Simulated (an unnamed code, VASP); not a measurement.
## Al2Rh: VASP beside the unnamed code

```xyz
3
Lattice="3.9265 0.0000 0.0000 -1.9632 3.4004 0.0000 0.0000 0.0000 3.7242" Properties=species:S:1:pos:R:3 pbc="T T T"
Al   -0.0002    2.2671    1.8621
Al    1.9630    1.1334    1.8621
Rh    0.0000    0.0000    0.0000
```

The cell was built by a generator and needn't be a form met in nature.

Alike in both runs: task single point; functional HSE06; k mesh 3 × 3 × 3; no spin polarisation.

```csv
,VASP,unnamed code
version,VASP 6.6.1,unnamed code
potentials or method,"VASP PAW PBE potentials, release 64 (Al, Rh_pv)",PAW plane waves
plane-wave cutoff (eV),520,420
occupations,"fermi-dirac, width 0.1 eV",fermi-dirac
valence electrons in the cell,21,23
```

The unnamed code gave:

```
pressure (GPa)                                  : 1.3
largest component of the traceless stress (GPa) : 32.69
```

Estimate VASP's values.

pressure (GPa): 1.1; largest component of the traceless stress (GPa): 32.42.

The two sets of potentials don't hold the same shells in valence. The unnamed code warned: «filled_band_counts_differ_across_k_points».

Caveats: the k mesh is coarse (spacing up to 0.62 Å⁻¹), so the values aren't converged, least of all with exact exchange; the PAW data sets were made with another functional, which shifts forces and pressure a little (VASP).
